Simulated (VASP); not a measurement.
# GaSb(110): relaxation, ionisation energy and affinity, part 3 of 3

Where do the bulk band edges lie against the vacuum outside GaSb(110)?

VASP 6.6.1; PBEsol; plane waves and PAW (Ga, Sb).

So far, gap on the k-mesh (eV): step 4 (relaxing the slab) 0.376.

## 5. Potential and states of the slab

A static run writes the electrostatic potential without exchange and correlation (LVHAR), which is flat in the vacuum and gives the level to count from. The dipole correction cancels the field that unlike faces would set up across the vacuum.

Input file INCAR:

```
SYSTEM = GaSb
PREC = Normal
ENCUT = 320
EDIFF = 1E-06
NELM = 120
ISMEAR = 0
SIGMA = 0.03
LREAL = Auto
ALGO = Fast
GGA = PS
NBANDS = 54
LORBIT = 11
LWAVE = .FALSE.
LCHARG = .TRUE.
KPAR = 2
LASPH = .TRUE.
IDIPOL = 3
LDIPOL = .TRUE.
DIPOL = 0.5 0.5 0.5
LVHAR = .TRUE.
LVACPOTAV = .TRUE.
NEDOS = 1500
```

Input file POSCAR:

```
GaSb
1.0
    4.3401537596      0.0000000000      0.0000000000
    0.0000000000      6.1379043096      0.0000000000
    0.0000000000      0.0000000000     33.3606150384
Ga Sb
9 9
Direct
    0.0000000000      0.0627291547      0.2559468782
    0.5000000000      0.4810046788      0.3019939768
    0.0000000000      0.9897458847      0.3706410462
    0.5000000000      0.4904681012      0.4342633278
    0.0000000000      0.9934367880      0.5000000000
    0.5000000000      0.4904681012      0.5657366722
    0.0000000000      0.9897458847      0.6293589538
    0.5000000000      0.4810046788      0.6980060232
    0.0000000000      0.0627291547      0.7440531218
    0.0000000000      0.7323758106      0.3060776230
    0.5000000000      0.2694501972      0.2319049835
    0.0000000000      0.7401498335      0.4354809263
    0.5000000000      0.2409247215      0.3688608450
    0.0000000000      0.7401498335      0.5645190737
    0.5000000000      0.2428664477      0.5000000000
    0.0000000000      0.7323758106      0.6939223770
    0.5000000000      0.2409247215      0.6311391550
    0.5000000000      0.2694501972      0.7680950165
```

Input file KPOINTS:

```
Automatic mesh
0
Gamma
6 4 1
0 0 0
```

Input file KPOINTS_OPT:

```
Line mode
14
Line-mode
Reciprocal
  0.00000000   0.00000000   0.00000000 GAMMA
  0.50000000   0.00000000   0.00000000 X

  0.50000000   0.00000000   0.00000000 X
  0.50000000   0.50000000   0.00000000 S

  0.50000000   0.50000000   0.00000000 S
  0.00000000   0.50000000   0.00000000 Y

  0.00000000   0.50000000   0.00000000 Y
  0.00000000   0.00000000   0.00000000 GAMMA

  0.00000000   0.00000000   0.00000000 GAMMA
  0.50000000   0.50000000   0.00000000 S
```

The projector-augmented-wave data sets are Ga and Sb (PBE family, release 64).

Launch:

```bash
> mpirun -np 4 vasp_std
```

The log of the run:

```text
[banner, memory and clock lines left out]
running    4 mpi-ranks, on    1 nodes
 distrk:  each k-point on    2 cores,    2 groups
 distr:  one band on    1 cores,    2 groups

 POSCAR found type information on POSCAR GaSb
 POSCAR found :  2 types and      18 ions
 [... a notice as in an earlier step ...]

 LDA part: xc-table for (Slater+PW92), standard interpolation
 POSCAR, INCAR and KPOINTS ok, starting setup
 FFT: planning ... GRIDC
 FFT: planning ... GRID_SOFT
 FFT: planning ... GRID
 WAVECAR not read
 entering main loop
       N       E                     dE             d eps       ncg     rms          rms(c)
DAV:   1     0.287451206990E+03    0.28745E+03   -0.17031E+04  1296   0.665E+02
DAV:   2    -0.404803157877E+02   -0.32793E+03   -0.31406E+03  1682   0.142E+02
DAV:   3    -0.713443708942E+02   -0.30864E+02   -0.30309E+02  1592   0.458E+01
DAV:   4    -0.724506031821E+02   -0.11062E+01   -0.11018E+01  1736   0.999E+00
DAV:   5    -0.724882418716E+02   -0.37639E-01   -0.37622E-01  1866   0.205E+00    0.108E+01
RMM:   6    -0.717248186177E+02    0.76342E+00   -0.42788E-01  1382   0.164E+00    0.641E+00
RMM:   7    -0.713742067972E+02    0.35061E+00   -0.89729E-01  1494   0.246E+00    0.618E-01
RMM:   8    -0.713743945267E+02   -0.18773E-03   -0.73972E-02  1564   0.932E-01    0.403E-01
RMM:   9    -0.713778768138E+02   -0.34823E-02   -0.23701E-02  1614   0.473E-01    0.151E-01
RMM:  10    -0.713791177767E+02   -0.12410E-02   -0.43264E-03  1723   0.208E-01    0.107E-01
RMM:  11    -0.713800558279E+02   -0.93805E-03   -0.14489E-03  1559   0.119E-01    0.311E-02
RMM:  12    -0.713803419741E+02   -0.28615E-03   -0.44522E-04  1729   0.609E-02    0.195E-02
RMM:  13    -0.713807160231E+02   -0.37405E-03   -0.22456E-04  1548   0.380E-02    0.867E-03
RMM:  14    -0.713808571907E+02   -0.14117E-03   -0.75574E-05  1616   0.218E-02    0.595E-03
RMM:  15    -0.713809221925E+02   -0.65002E-04   -0.25862E-05  1524   0.135E-02    0.333E-03
RMM:  16    -0.713809571509E+02   -0.34958E-04   -0.11063E-05  1397   0.819E-03    0.200E-03
RMM:  17    -0.713809732711E+02   -0.16120E-04   -0.52891E-06  1296   0.501E-03    0.146E-03
RMM:  18    -0.713809906834E+02   -0.17412E-04   -0.15953E-06  1208   0.298E-03    0.584E-04
RMM:  19    -0.713810090838E+02   -0.18400E-04   -0.80972E-07  1096   0.200E-03    0.484E-04
RMM:  20    -0.713810151344E+02   -0.60506E-05   -0.21782E-07   806   0.119E-03    0.208E-04
RMM:  21    -0.713810218092E+02   -0.66748E-05   -0.29502E-07   837   0.113E-03    0.880E-05
RMM:  22    -0.713810223872E+02   -0.57803E-06   -0.43819E-08   552   0.796E-04
|                                                                             |
|           W    W    AA    RRRRR   N    N  II  N    N   GGGG   !!!           |
|           W    W   A  A   R    R  NN   N  II  NN   N  G    G  !!!           |
|           W    W  A    A  R    R  N N  N  II  N N  N  G       !!!           |
|           W WW W  AAAAAA  RRRRR   N  N N  II  N  N N  G  GGG   !            |
|           WW  WW  A    A  R   R   N   NN  II  N   NN  G    G                |
|           W    W  A    A  R    R  N    N  II  N    N   GGGG   !!!           |
|                                                                             |
|     Did not find any points to average over, which means that no vacuum     |
|     field-free region was found. Please increase the size of  your cell     |
|     in the dimension of the dipole correction to obtain accurate            |
|     workfunction values.                                                    |
|                                                                             |

   1 F= -.71381022E+02 E0= -.71381022E+02  d E =-.358302E-11
 Start KPOINTS_OPT (optional k-point list driver)
k-point batch [1-12\70]
       N       E                     dE             ncg
DAV:   1     0.404667402026E+03   -0.60981E+04     1304
DAV:   2    -0.346775611460E+04   -0.38724E+04     1636
DAV:   3    -0.383931042738E+04   -0.37155E+03     1576
DAV:   4    -0.385220885508E+04   -0.12898E+02     1714
DAV:   5    -0.385260188538E+04   -0.39303E+00     1824
DAV:   6    -0.385261538662E+04   -0.13501E-01     1778
DAV:   7    -0.385261596419E+04   -0.57758E-03     1840
DAV:   8    -0.385261598968E+04   -0.25490E-04     1626
DAV:   9    -0.385261599107E+04   -0.13883E-05     1288
DAV:  10    -0.385261599122E+04   -0.14612E-06      992
[...]
k-point batch [61-70\70]
       N       E                     dE             ncg
DAV:   1     0.373079794489E+03   -0.10907E+05     1080
DAV:   2    -0.279164530983E+04   -0.31647E+04     1410
DAV:   3    -0.307302535149E+04   -0.28138E+03     1312
DAV:   4    -0.308194644598E+04   -0.89211E+01     1448
DAV:   5    -0.308226321627E+04   -0.31677E+00     1552
DAV:   6    -0.308227056815E+04   -0.73519E-02     1480
DAV:   7    -0.308227095604E+04   -0.38789E-03     1584
DAV:   8    -0.308227097269E+04   -0.16650E-04     1336
DAV:   9    -0.308227097355E+04   -0.86543E-06     1008
```

The job ended after 6.6 min (4 MPI ranks of AMD EPYC 7R43, shared host; peak memory 1.3 GiB).

OUTCAR, selected parts (step 5):

```text
   NELECT =      72.0000    total number of electrons

 E-fermi :   0.4321

 k-point     1 :       0.0000    0.0000    0.0000
  band No.  band energies     occupation
    ...
     32      -0.0633      2.00000
     33      -0.0492      2.00000
     34       0.0362      2.00000
     35       0.1901      2.00000
     36       0.3010      2.00000
     37       0.7707      0.00000
     38       1.2479      0.00000
     39       1.3322      0.00000
     40       1.5537      0.00000
     41       1.5880      0.00000
    ...

  Total       -2.4679560     -1.6636351     -0.6853349      0.0000000      0.0000000      0.0000000
  in kB       -4.4492696     -2.9992272     -1.2355325      0.0000000      0.0000000      0.0000000
  external PRESSURE =      -2.8946764 kB  Pullay stress =       0.0000000 kB

 POSITION                                       TOTAL-FORCE (eV/Angst)
 -----------------------------------------------------------------------------------
      0.00000      0.38503      8.53855         0.000000     -0.022746      0.012441
      2.17008      2.95236     10.07470         0.000000      0.014058      0.024070
      0.00000      6.07497     12.36481        -0.000000      0.007132      0.005440
      2.17008      3.01045     14.48729         0.000000     -0.003063      0.017800
      0.00000      6.09762     16.68031         0.000000     -0.012119      0.000000
      2.17008      3.01045     18.87332         0.000000     -0.003063     -0.017800
      0.00000      6.07497     20.99580        -0.000000      0.007132     -0.005440
      2.17008      2.95236     23.28591         0.000000      0.014058     -0.024070
      0.00000      0.38503     24.82207         0.000000     -0.022746     -0.012441
      0.00000      4.49525     10.21094         0.000000      0.017384     -0.014738
      2.17008      1.65386      7.73649        -0.000000      0.001068      0.022128
      0.00000      4.54297     14.52791         0.000000      0.008344     -0.022024
      2.17008      1.47877     12.30542         0.000000     -0.005923      0.018866
      0.00000      4.54297     18.83270         0.000000      0.008344      0.022024
      2.17008      1.49069     16.68031         0.000000     -0.020389      0.000000
      0.00000      4.49525     23.14968         0.000000      0.017384      0.014738
      2.17008      1.47877     21.05519         0.000000     -0.005923     -0.018866
      2.17008      1.65386     25.62412        -0.000000      0.001068     -0.022128
 -----------------------------------------------------------------------------------
    total drift:                                0.000000      0.037478     -0.000000

  FREE ENERGIE OF THE ION-ELECTRON SYSTEM (eV)
  ---------------------------------------------------
  free  energy   TOTEN  =       -71.3810223872 eV

  energy  without entropy=      -71.3810223872  energy(sigma->0) =      -71.38102239

 vacuum level on the upper side and lower side of the slab         4.784         4.784

[... 8 parts as in an earlier step ...]

[... 10 further parts left out ...]
```

Numbers from this step:

```yaml
electronic_steps: 22
fermi_energy: 0.4321 eV
least_gap_on_mesh_and_path: 0.3761 eV
least_direct_gap_on_mesh_and_path: 0.4697 eV
vacuum_levels: 4.784, 4.784 eV
ionisation_potentials_of_the_upper_and_lower_face: 4.483, 4.483 eV
electron_affinities_of_the_upper_and_lower_face: 4.107, 4.107 eV
```

Electronic bands along the path, in eV, zero at the valence-band top; v1 is the highest filled band, c1 the lowest empty one:

```
          point     v4     v3     v2     v1    c1    c2    c3    c4
              Γ  -0.35  -0.26  -0.11   0.00  0.47  0.95  1.03  1.25
0.54 of the way  -1.45  -1.25  -1.02  -0.60  0.99  1.13  1.42  1.48
              X  -1.71  -1.38  -1.23  -1.05  0.50  0.52  0.94  1.16
0.54 of the way  -1.41  -1.39  -1.08  -0.96  0.77  0.88  1.51  1.57
              S  -1.33  -1.23  -0.92  -0.85  0.42  0.97  1.05  1.94
0.46 of the way  -1.17  -1.16  -0.87  -0.84  1.26  1.34  1.64  1.91
              Y  -1.05  -1.03  -0.98  -0.93  0.38  0.53  0.63  1.08
0.54 of the way  -0.55  -0.54  -0.54  -0.46  0.77  0.78  0.94  1.17
              Γ  -0.35  -0.26  -0.11   0.00  0.47  0.95  1.03  1.25
0.54 of the way  -1.20  -1.08  -0.77  -0.68  0.92  1.21  1.44  1.70
              S  -1.33  -1.23  -0.92  -0.85  0.42  0.97  1.05  1.94
```

Of the projections kept (Ga, Sb), the largest for each band there; the rest of the weight can lie on other orbitals:

```
point       v4       v3       v2       v1       c1       c2       c3       c4
    Γ  Sb 0.60  Sb 0.58  Sb 0.62  Sb 0.64  Ga 0.56  Ga 0.56  Ga 0.58  Ga 0.53
    X  Sb 0.55  Sb 0.53  Sb 0.64  Sb 0.63  Ga 0.78  Ga 0.78  Ga 0.65  Ga 0.57
    S  Sb 0.54  Sb 0.56  Sb 0.61  Sb 0.65  Ga 0.68  Ga 0.55  Ga 0.67  Ga 0.52
    Y  Sb 0.54  Sb 0.54  Sb 0.57  Sb 0.58  Ga 0.66  Ga 0.66  Ga 0.63  Ga 0.54
    Γ  Sb 0.60  Sb 0.58  Sb 0.62  Sb 0.64  Ga 0.56  Ga 0.56  Ga 0.58  Ga 0.53
    S  Sb 0.54  Sb 0.56  Sb 0.61  Sb 0.65  Ga 0.68  Ga 0.55  Ga 0.67  Ga 0.52
```

The planar average of the electrostatic potential oscillates, so the rows of the table below give means over windows of 2.22 Å about each position, cut where the curve ends. Its maxima inside the range that stand out by 2 % of the span (Å: eV): 8.8: -0.276, 11.2: 0.329, 13.5: 0.335, 15.6: 0.309, 17.8: 0.309, 19.9: 0.335, 22.1: 0.329, 24.6: -0.276. Its minima: 7.9: -6.68, 10.2: -7.18, 12.2: -6.93, 14.6: -6.94, 16.7: -6.92, 18.8: -6.94, 21.1: -6.93, 23.1: -7.18, 25.5: -6.68.

Zero at the Fermi level. Table of planar average of the electrostatic potential by height; means over each step:

| height (Å) | planar average of the electrostatic potential (eV) |
| --- | --- |
| 1.11 | 4.35 |
| 3.33 | 4.35 |
| 5.55 | 4.10 |
| 7.77 | -2.65 |
| 9.99 | -4.12 |
| 12.21 | -3.71 |
| 14.43 | -3.71 |
| 16.65 | -3.72 |
| 18.87 | -3.71 |
| 21.09 | -3.70 |
| 23.31 | -4.11 |
| 25.53 | -2.74 |
| 27.75 | 4.06 |
| 29.97 | 4.35 |
| 32.19 | 4.35 |

Density of states in the PAW spheres, an atom over height of the layer and energy from the Fermi level.

Ten even steps from '_' (0.000 states/eV) to '@' (0.844 states/eV), each cell a mean:
```
__..________________________..__
________________________________
______....____....____....______
--::..::::..::..::....::::..::--
##==::====------::----====::==##
##========++====++==++========##
**==**========++==========**==**
====++++++++++++**++++++++++====
::::========================::::
..::--==--==--==----==--==--::..
..::::::----------------::::::..
__......________________......__
__..________________________..__
..::....__......__....__....::..
..--::....::......::::....::--..
..--::....::....__..::....::--..
..++==::::==::::..--==::::==++..
::%%@@----@@****--@@@@----@@%%::
__::--....++====..**++....--::__
________________________________
________________________________
________________________________
```
Columns: height of the layer (Å) from 7.7 to 25.6 (not evenly spaced); rows upwards: energy from the Fermi level (eV) from -7.9 to 0.5.

Electrostatic potential energy in the cb plane at fractional x = 0.000, with atoms of Ga and Sb within 0.2 Å of it. With pseudopotentials it is smooth inside the atoms' cores, unlike the true potential.

Values in eV, 9 rows by 16 columns, each cell a mean:
```
  5   5   5   5   5   5   4  -1 -11  -7  -7  -8  -3  -8  -9  -5
  5   5   5   5   5   5   4   3   1 -24 -53  -8  -6 -10 -56 -24
  5   5   5   5   5   5   5   4   3 -34 -61 -12   3 -13 -61 -31
  5   5   5   5   5   5   5   4   4 -10 -30  -1   4  -1 -27  -8
  5   5   5   5   5   5   5   4   4   2   1   3   4   3   1   3
  5   5   5   5   5   5   5   4   3   3   4   4   4   4   4   4
  5   5   5   5   5   5   4   3  -2   1   4   3   3   4   4   4
  5   5   5   5   5   5   4  -3  -8  -8   3   0  -8   0   4   2
  5   5   5   5   5   5   4  -6   1  -8   2  -7  -1  -7   3  -2
```
Columns run along c (16.0 Å, from fractional 0.00 to 0.48 of the cell; values clipped at the 3rd and 97th percentile), rows up along b (6.1 Å). Atoms in or near the plane, at fractional coordinates: Ga at (0.26, 0.06), Ga at (0.37, 0.99), Sb at (0.31, 0.73), Sb at (0.44, 0.74).

Valence density in the cb plane at fractional x = 0.000, with atoms of Ga and Sb within 0.2 Å of it. It is the smooth field of the valence electrons, not physical close to the nuclei.

Ten even steps from '0' (-0.23 e/Å³) to '9' (0.43 e/Å³), each cell a mean:
```
33333333333333333333456678876667643577666677
33333333333333333333345678998888766788998998
33333333333333333333334568986899766789976898
33333333333333333333334468830498655579820498
33333333333333333333333457830487544468831587
33333333333333333333333456876886444457877886
33333333333333333333333345788865433345788765
33333333333333333333333344566554333344566544
33333333333333333333333334444443333334444443
33333333333333333333333333444333333333333333
33333333333333333333444444333333344433333333
33333333333333333334445554433334444443333334
33333333333333333334456665443334455544333334
33333333333333333334566556544344566654433344
33333333333333333334565345544445665665444445
33333333333333333334455456655556643566544556
```
Columns run along c (16.0 Å, from fractional 0.00 to 0.48 of the cell), rows up along b (6.1 Å). Atoms in or near the plane, at fractional coordinates: Ga at (0.26, 0.06), Ga at (0.37, 0.99), Sb at (0.31, 0.73), Sb at (0.44, 0.74).

The map of layer states is cut here 0.5 eV above the Fermi level, so it leaves out the states above that.

The vacuum level lies 4.48 eV above the highest filled level at the upper face; both faces agree, as the slab has next to no dipole.

The program found no field-free point at its default tolerance, but its printed level agrees with the flat part of the planar average.

## 6. Lining up bulk and slab

This step: band edges against the vacuum, PBEsol; plane waves and PAW (VASP 6.6.1).

This step runs nothing: it gathers the runs above.

Numbers from this step:

```yaml
ionisation_energy: 4.445 eV
offset_spread: 0.004800 eV
bulk_gap: 0 eV
slab_gap: 0.3761 eV
buckling: 0.8021 Å
tilt: 32.30 degree
surface_energy_relaxed: 0.5772 J/m²
```

The averaged core potentials of the four middle atoms lie -3.379 eV from those of the bulk run. The Fermi level of the gapless bulk (3.718 eV), moved by that offset, is taken from the upper vacuum level (4.784 eV).

## 7. Summary of results

```yaml
ionisation_energy: 4.44 eV
buckling: 0.802 Å
surface_energy_relaxed: 0.577 J/m²
```

The bulk Fermi level lies 4.44 eV below the vacuum of GaSb(110); the bulk gap is closed at this level, so no affinity is given. The top layer buckles by 0.80 Å, a tilt of 32°, with Sb outermost, as the anion takes the dangling-bond electrons and the cation flattens towards sp². The surface costs 0.58 J/m². The offsets of the four middle atoms spread by 0.00 eV; a shift common to all four would not show in it. One thickness was run. Semilocal band edges put the valence top too high and the gap too small. Spin-orbit coupling, left out here, would raise the valence top further.

[Lines on the potential files, build, host, timing and source positions are cut from VASP's logs without a mark.]

[Logs are printed without paths, hosts, clocks, repeated set-up lines and the standing remarks that a program may print on its own settings, such as how far it seeks lower states.]

[Hosts, paths, dates, database ids (printed as entryN), source tags and the programs' standing remarks are cut or masked in the printed files.]

[Runs that stopped without an error message from VASP are left out.]

[In band tables of VASP the shares of atoms and orbitals are scaled to a sum of 1 inside the atoms' spheres.]
